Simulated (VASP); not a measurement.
# Sr4Te4Se (a cell with a defect) in VASP: further runs

Runs on Sr4Te4Se (a cell with a defect). Level: PBE. Tasks: single point.

Everything below comes from runs of VASP 6.6.1. Logs are shortened: lines on timing, memory, paths and dates and some standing lists are left out, and cuts for length are marked.

### Step 1. The crystal as given

The cell holds a defect, 9 atoms: a = 6.956 Å, b = 6.754 Å, c = 8.232 Å, α = 67.63°, β = 113.16°, γ = 89.28°.

The cell was built by a generator and needn't be a form met in nature.

### Step 2. Single point, PBE

The input, INCAR:

```
SYSTEM = Sr4Te4Se
PREC = Accurate
ENCUT = 520
EDIFF = 1E-6
ISMEAR = 0
SIGMA = 0.1
LREAL = .False.
LASPH = .True.
NELM = 100
ALGO = Fast
ISIF = 2
LWAVE = .False.
LCHARG = .True.
GGA = PE
LELF = .True.
LVHAR = .True.
NBANDS = 45
```

The input, KPOINTS:

```
regular mesh
0
Gamma
  3 3 2
  0 0 0
```

The input, POSCAR:

```
Sr4Te4Se
1.0
   -6.9553050000      0.1000490000      0.0439630000
   -0.0439630000     -0.0996190000      6.7528860000
    3.3556220000      6.7760590000      3.2548430000
Sr Te Se
4 4 1
Direct
    0.0136479425      0.0030818344      0.0145702017
    0.5122831075      0.4979549704      0.0116740960
    0.7436378299      0.7544804475      0.5135707004
    0.2346380850      0.2550149653      0.4968401294
    0.7647117925      0.2304249328      0.5051176578
    0.2521167921      0.7339919544      0.4963382862
    0.0259482773      0.4933734210      0.0059793263
    0.5170851954      0.0085242850      0.0083364569
    0.6004716023      0.9137447694      0.7362733643
```

Potentials or basis: VASP PAW PBE potentials, release 64 (Sr_sv, Te, Se).

Launch:

```bash
$ cat potpaw_PBE.64/Sr_sv/POTCAR potpaw_PBE.64/Te/POTCAR potpaw_PBE.64/Se/POTCAR > POTCAR
$ mpirun -np 1 vasp_std > vasp.out
```

OUTCAR:

```text
SYSTEM = Sr4Te4Se
   PREC = Accurate
   ENCUT = 520
   EDIFF = 1E-6
   ISMEAR = 0
   LREAL = .False.
   LASPH = .True.
   NELM = 100
   ISIF = 2
   GGA = PE

 ion  position               nearest neighbor table
   1  0.014  0.003  0.015-   9 3.13   7 3.29   6 3.32   8 3.43   7 3.47   5 3.50   8 3.52   4 4.63
                             3 4.76   2 4.79   4 4.81   4 4.84   2 4.85   2 4.85   3 4.86   3 4.90
   2  0.512  0.498  0.012-   9 3.11   8 3.32   7 3.37   5 3.40   8 3.44   6 3.54   7 3.59   3 4.72
                             4 4.79   1 4.79   3 4.79   4 4.83   1 4.85   1 4.85   4 4.85   3 4.86
   3  0.744  0.754  0.514-   9 2.90   5 3.20   6 3.37   7 3.41   8 3.47   5 3.57   6 3.60   2 4.72
                             1 4.76   4 4.79   2 4.79   4 4.84   4 4.85   1 4.86   2 4.86   1 4.90
   4  0.235  0.255  0.497-   9 2.85   6 3.24   5 3.30   7 3.38   6 3.52   8 3.53   5 3.66   1 4.63
                             2 4.79   3 4.79   1 4.81   2 4.83   1 4.84   3 4.84   3 4.85   2 4.85
   5  0.765  0.230  0.505-   9 2.86   3 3.20   4 3.30   2 3.40   1 3.50   3 3.57   4 3.66
   6  0.252  0.734  0.496-   9 3.06   4 3.24   1 3.32   3 3.37   4 3.52   2 3.54   3 3.60
   7  0.026  0.493  0.006-   1 3.29   2 3.37   4 3.38   3 3.41   1 3.47   2 3.59
   8  0.517  0.009  0.008-   9 2.80   2 3.32   1 3.43   2 3.44   3 3.47   1 3.52   4 3.53
   9  0.600  0.914  0.736-   8 2.80   4 2.85   5 2.86   3 2.90   6 3.06   2 3.11   1 3.13

  LATTYP: Found a triclinic cell.
 ALAT       =     6.7537638410
 B/A-ratio  =     1.8742639426
 C/A-ratio  =     1.2482238977
 COS(alpha) =     0.0089509614
 COS(beta)  =     0.4295426938
 COS(gamma) =     0.7879510579

  Lattice vectors:

 A1 = (  -0.0439630000,  -0.0996190000,   6.7528860000)
 A2 = (  -3.6436460000,   6.7764890000,  10.0516920000)
 A3 = (  -3.3995850000,  -6.8756780000,   3.4980430000)

Analysis of symmetry for initial positions (statically):
=====================================================================
 Subroutine PRICEL returns:
 Original cell was already a primitive cell.

 Routine SETGRP: Setting up the symmetry group for a
 triclinic supercell.

 Subroutine GETGRP returns: Found  1 space group operations
 (whereof  1 operations were pure point group operations)
 out of a pool of  2 trial point group operations.

The static configuration has the point symmetry C_1 .

Analysis of symmetry for dynamics (positions and initial velocities):
=====================================================================
 Subroutine PRICEL returns:
 Original cell was already a primitive cell.

 Routine SETGRP: Setting up the symmetry group for a
 triclinic supercell.

 Subroutine GETGRP returns: Found  1 space group operations
 (whereof  1 operations were pure point group operations)
 out of a pool of  2 trial point group operations.

The dynamic configuration has the point symmetry C_1 .

 Subroutine INISYM returns: Found  1 space group operations
 (whereof  1 operations are pure point group operations),
 and found     1 'primitive' translations

----------------------------------------------------------------------------------------

                                     Primitive cell

  volume of cell :     322.7988

  direct lattice vectors                    reciprocal lattice vectors
    -6.955305000  0.100049000  0.043963000    -0.142758277  0.070642229  0.000112726
    -0.043963000 -0.099619000  6.752886000    -0.000085960 -0.070588708  0.147042945
     3.355622000  6.776059000  3.254843000     0.002106573  0.145497603  0.002160104

  length of vectors
     6.956163468  6.753763841  8.232203686     0.159280454  0.163108555  0.145528884

  position of ions in fractional coordinates (direct lattice)
     0.013647943  0.003081834  0.014570202
     0.512283107  0.497954970  0.011674096
     0.743637830  0.754480448  0.513570700
     0.234638085  0.255014965  0.496840129
     0.764711793  0.230424933  0.505117658
     0.252116792  0.733991954  0.496338286
     0.025948277  0.493373421  0.005979326
     0.517085195  0.008524285  0.008336457
     0.600471602  0.913744769  0.736273364

  ion indices of the primitive-cell ions
   primitive index   ion index
                 1           1
                 2           2
                 3           3
                 4           4
                 5           5
                 6           6
                 7           7
                 8           8
                 9           9

----------------------------------------------------------------------------------------

 KPOINTS: regular mesh

Automatic generation of k-mesh.
 Grid dimensions read from file:
 generate k-points for:    3    3    2

 Generating k-lattice:

  Cartesian coordinates                     Fractional coordinates (reciprocal lattice)
    -0.047586092  0.023547410  0.000037575     0.333333333  0.000000000 -0.000000000
    -0.000028653 -0.023529569  0.049014315    -0.000000000  0.333333333  0.000000000
     0.001053286  0.072748801  0.001080052     0.000000000 -0.000000000  0.500000000

  Length of vectors
     0.053093485  0.054369518  0.072764442

  Shift w.r.t. Gamma in fractional coordinates (k-lattice)
     0.000000000  0.000000000  0.000000000

 Subroutine IBZKPT returns following result:
 ===========================================

 Found     10 irreducible k-points:

 Following reciprocal coordinates:
            Coordinates               Weight
  0.000000  0.000000  0.000000      1.000000
  0.333333 -0.000000  0.000000      2.000000
  0.000000  0.333333  0.000000      2.000000
  0.333333  0.333333  0.000000      2.000000
 -0.333333  0.333333 -0.000000      2.000000
  0.000000 -0.000000  0.500000      1.000000
  0.333333  0.000000  0.500000      2.000000
  0.000000  0.333333  0.500000      2.000000
  0.333333  0.333333  0.500000      2.000000
 -0.333333  0.333333  0.500000      2.000000
   k-points           NKPTS =     10   k-points in BZ     NKDIM =     10   number of bands    NBANDS=     45
   number of dos      NEDOS =    301   number of ions     NIONS =      9
   total plane-waves  NPLWV = 172800
   dimension x,y,z NGX =    54 NGY =   50 NGZ =   64
   dimension x,y,z NGXF=   108 NGYF=  100 NGZF=  128
   ions per type =               4   4   1
   NGX,Y,Z   is equivalent  to a cutoff of  12.91, 12.31, 12.92 a.u.
   NGXF,Y,Z  is equivalent  to a cutoff of  25.81, 24.62, 25.85 a.u.
 SYSTEM =  Sr4Te4Se
   PREC   = accura    normal or accurate (medium, high low for compatibility)
   ISTART =      0    job   : 0-new  1-cont  2-samecut
   ICHARG =      2    charge: 1-file 2-atom 10-const
   ISPIN  =      1    spin polarized calculation?
   LNONCOLLINEAR =      F non collinear calculations
   LSORBIT =      F    spin-orbit coupling
   LASPH  =      T    aspherical Exc in radial PAW
   ENCUT  =  520.0 eV  38.22 Ry    6.18 a.u.  12.93 12.56 15.31*2*pi/ulx,y,z
   NELM   =    100;   NELMIN=  2; NELMDL= -5     # of ELM steps
   EDIFF  = 0.1E-05   stopping-criterion for ELM
   LREAL  =      F    real-space projection
   EDIFFG = 0.1E-04   stopping-criterion for IOM
   NSW    =      0    number of steps for IOM
   IBRION =     -1    ionic relax: 0-MD 1-quasi-New 2-CG
   NFREE  =      0    steps in history (QN), initial steepest desc. (CG)
   ISIF   =      2    stress and relaxation
   ISYM   =      2    0-nonsym 1-usesym 2-fastsym
   POTIM  = 0.5000    time-step for ionic-motion
   TEBEG  =    0.0;   TEEND  =   0.0 temperature during run
   PSTRESS=    0.0 pullay stress
   NELECT =      70.0000    total number of electrons
   NUPDOWN=      -1.0000    fix difference up-down
   EMIN   =  10.00;   EMAX   =-10.00  energy-range for DOS
   EFERMI =   0.00;   METHOD = LEGACY
   ISMEAR =     0;   SIGMA  =   0.10  broadening in eV -4-tet -1-fermi 0-gaus
   EFERMI_NEDOS =   21; number of points for ismear=-14 and -15
   IALGO  =     68    algorithm
   IMIX   =      4    mixing-type and parameters
     AMIX     =   0.40;   BMIX     =  1.00
     AMIX_MAG =   1.60;   BMIX_MAG =  1.00
  volume/ion in A,a.u.               =      35.87       242.04
  Fermi-wavevector in a.u.,A,eV,Ry     =   0.983551  1.858642 13.161903  0.967373
  Thomas-Fermi vector in A             =   2.114717
   LORBIT       =      0    0 simple, 1 ext, 2 COOP (PROOUT), +10 PAW based schemes
   GGA     = PE    functional components
   LHFCALC =     F    Hartree Fock is set to
   AEXX    =    0.0000 exact exchange contribution
   IVDW    =     0    specifies the selected vdW correction
   LEPSILON=     F    determine dielectric tensor
   LRPA    =     F    only Hartree local field effects (RPA)
 non-spin polarized calculation
 RMM-DIIS sequential band-by-band and
 Gauss-broadening in eV      SIGMA  =   0.10
  energy-cutoff  :      520.00
  volume of cell :      322.80
 maximum number of plane-waves:      8716
 NGX is ok and might be reduce to    54
   NGX = 25   NGY = 25   NGZ = 31

 number of electron      70.0000000 magnetization

 Free energy of the ion-electron system (eV)
  ---------------------------------------------------
  ext. energy  EPLUGINS =         0.00000000
  ---------------------------------------------------
  free energy    TOTEN  =       -34.02499744 eV

  energy without entropy =      -33.99904180  energy(sigma->0) =      -34.01201962

 E-fermi :   3.7287     XC(G=0):  -8.5231

 val. band max:        3.6912814672   @ k =   0.0000   0.0000   0.0000
 cond. band min:       3.7680810752   @ k =   0.0000  -0.0000   0.5000
 fundamental gap:      0.0767996080
 Fermi energy:         3.7287449496

 k-point     1 :       0.0000    0.0000    0.0000
  band No.  band energies     occupation
      1     -32.0038      2.00000
      2     -31.9259      2.00000
      3     -31.8600      2.00000
      4     -31.6501      2.00000
      5     -14.0859      2.00000
      6     -14.0607      2.00000
[... 37 lines left out ...]
     44       6.6686      0.00000
     45       6.7482      0.00000

 k-point     2 :       0.3333   -0.0000    0.0000
  band No.  band energies     occupation
      1     -32.0038      2.00000
      2     -31.9259      2.00000
      3     -31.8600      2.00000
      4     -31.6501      2.00000
      5     -14.0860      2.00000
      6     -14.0609      2.00000
[... 37 lines left out ...]
     44       7.3133      0.00000
     45       7.6189      0.00000

 k-point     3 :       0.0000    0.3333    0.0000
  band No.  band energies     occupation
      1     -32.0038      2.00000
      2     -31.9259      2.00000
      3     -31.8600      2.00000
      4     -31.6501      2.00000
      5     -14.0947      2.00000
      6     -14.0674      2.00000
[... 37 lines left out ...]
     44       7.2474      0.00000
     45       7.4095      0.00000

 k-point     4 :       0.3333    0.3333    0.0000
  band No.  band energies     occupation
      1     -32.0038      2.00000
      2     -31.9259      2.00000
      3     -31.8600      2.00000
      4     -31.6501      2.00000
      5     -14.1051      2.00000
      6     -14.0727      2.00000
[... 229 lines left out ...]
     44       7.3228      0.00000
     45       7.6694      0.00000

 k-point     9 :       0.3333    0.3333    0.5000
  band No.  band energies     occupation
      1     -32.0038      2.00000
      2     -31.9259      2.00000
      3     -31.8600      2.00000
      4     -31.6501      2.00000
      5     -14.1047      2.00000
      6     -14.0592      2.00000
[... 37 lines left out ...]
     44       7.6205      0.00000
     45       7.6610      0.00000

 k-point    10 :      -0.3333    0.3333    0.5000
  band No.  band energies     occupation
      1     -32.0038      2.00000
      2     -31.9259      2.00000
      3     -31.8600      2.00000
      4     -31.6501      2.00000
      5     -14.1052      2.00000
      6     -14.0571      2.00000
[... 37 lines left out ...]
     44       7.4541      0.00000
     45       7.6331      0.00000

------------------------ aborting loop because EDIFF is reached ----------------------------------------

  FORCE on cell =-STRESS in cart. coord.  units (eV):
  Direction    XX          YY          ZZ          XY          YZ          ZX
  --------------------------------------------------------------------------------------
  -------------------------------------------------------------------------------------
  Total        4.1609751      4.0383805      6.3127166      0.6495396      0.7745731      1.2929011
  in kB       20.6525563     20.0440709     31.3324953      3.2239206      3.8445111      6.4171767
  external PRESSURE =      24.0097075 kB  Pullay stress =       0.0000000 kB

 VOLUME and BASIS-vectors are now :
 -----------------------------------------------------------------------------
  energy-cutoff  :      520.00
  volume of cell :      322.80
      direct lattice vectors                 reciprocal lattice vectors
    -6.955305000  0.100049000  0.043963000    -0.142758277  0.070642229  0.000112726
    -0.043963000 -0.099619000  6.752886000    -0.000085960 -0.070588708  0.147042945
     3.355622000  6.776059000  3.254843000     0.002106573  0.145497603  0.002160104

 POSITION                                       TOTAL-FORCE (eV/Angst)
 -----------------------------------------------------------------------------------
     -0.04617      0.09979      0.06883        -0.127654     -0.007467     -0.193280
     -3.54580      0.08075      3.42315        -0.011103     -0.044525     -0.161425
     -3.48205      3.47923      6.79921        -0.699508     -0.296830     -1.108436
      0.02402      3.36469      3.34954         0.209113     -0.555007      0.125239
     -3.63395      3.47626      3.23373        -0.649809     -0.704420      0.943308
     -0.12029      3.31532      6.58315         0.801166     -0.418571     -0.478755
     -0.18210     -0.00604      3.35230        -0.385783      0.409483     -0.380856
     -3.56889      0.10737      0.10743         0.816342      0.882278      0.302610
     -1.74598      4.95808      8.59327         0.047235      0.735061      0.951596
 -----------------------------------------------------------------------------------
    total drift:                                0.001281      0.000973      0.001370

  FREE ENERGIE OF THE ION-ELECTRON SYSTEM (eV)
  ---------------------------------------------------
  free  energy   TOTEN  =       -34.0249974437 eV

  energy  without entropy=      -33.9990418047  energy(sigma->0) =      -34.01201962
```

It took 3.8 min on 1 thread of Intel Xeon 6975P-C (Granite Rapids), shared host; peak memory 0.5 GiB.

What came out:

```yaml
Free_energy: -34.0250 eV
Pressure: 2.4 GPa
Largest_force: 1.345 eV/Å
Band_gap_on_the_k_mesh: none (metal or under the smearing width)
```

Forces on the atoms (eV/Å):
```
Sr  -0.128 -0.007 -0.193
Sr  -0.011 -0.045 -0.161
Sr  -0.700 -0.297 -1.108
Sr   0.209 -0.555  0.125
Te  -0.650 -0.704  0.943
Te   0.801 -0.419 -0.479
Te  -0.386  0.409 -0.381
Te   0.816  0.882  0.303
Se   0.047  0.735  0.952
```

Caveat: the k mesh is coarse (spacing up to 0.46 Å⁻¹), so the values aren't converged.

### Step 3. Single point, PBE

The input, INCAR:

```
SYSTEM = Sr4Te4Se
  ALGO = Fast
  EDIFF = 1E-6
  ENCUT = 520
  GGA = PE
  ISIF = 2
  ISMEAR = 0
  LASPH = .TRUE.
  LCHARG = .FALSE.
  LREAL = .FALSE.
  LWAVE = .FALSE.
  NBANDS = 45
  NELM = 100
  PREC = Accurate
  SIGMA = 0.1
```

The input, KPOINTS:

```
k-points
0
G
  3 3 2
  0 0 0
```

The input, POSCAR:

```
Sr4Te4Se
1.0
   -6.9553050000      0.1000490000      0.0439630000
   -0.0439630000     -0.0996190000      6.7528860000
    3.3556220000      6.7760590000      3.2548430000
Sr Te Se
4 4 1
Direct
    0.0189364985      0.0007408515      0.0200546107
    0.5154679905      0.5030069460      0.0076590230
    0.7515599740      0.7584352562      0.5135056731
    0.2268011041      0.2564469030      0.4951585812
    0.7690768037      0.2282263344      0.5062224686
    0.2499146821      0.7343251025      0.4936214425
    0.0267957601      0.4919790544      0.0047435497
    0.5103124560      0.0057224789      0.0133010673
    0.5960185321      0.9161133767      0.7350413036
```

Potentials or basis: VASP PAW PBE potentials, release 64 (Sr_sv, Te, Se).

Launch:

```bash
$ cat potpaw_PBE.64/Sr_sv/POTCAR potpaw_PBE.64/Te/POTCAR potpaw_PBE.64/Se/POTCAR > POTCAR
$ mpirun -np 1 vasp_std > vasp.out
```

It took 2.9 min on 1 thread of Intel Xeon 6975P-C (Granite Rapids), shared host; peak memory 0.49 GiB.

Results (log left out):

* Free energy: -34.1269 eV
* Pressure: 2.3 GPa
* Largest force: 1.298 eV/Å
* Band gap on the k mesh: none (metal or under the smearing width)

Forces in eV/Å, atoms in the order of the input:
```
Sr   0.012 -0.181 -0.252
Sr   0.060  0.055 -0.269
Sr  -0.535 -0.222 -1.128
Sr   0.010 -0.491  0.079
Te  -0.464 -0.681  1.002
Te   0.689 -0.288 -0.417
Te  -0.361  0.395 -0.308
Te   0.585  0.717  0.293
Se   0.003  0.694  1.000
```

Stress tensor (GPa, compression positive):
```
2.01 0.34 0.57
0.34 1.87 0.25
0.57 0.25 3.06
```

Levels at points of the mesh, in eV from the Fermi level:
```
           k point  band 31  band 32  band 33  band 34  band 35  band 36  band 37  band 38  band 39  band 40
(0.00, 0.00, 0.00)    -1.41    -1.22    -1.15    -1.00    -0.19    -0.02     1.19     2.00     2.46     2.59
(0.00, 0.00, 0.50)    -1.60    -1.47    -1.43    -0.65     0.02     0.08     1.04     1.26     2.06     2.34
```

Caveat: the k mesh is coarse (spacing up to 0.46 Å⁻¹), so the values aren't converged. Spin-orbit coupling is left out, which matters for the levels of Te.

(Continued in part 2 of 2.)
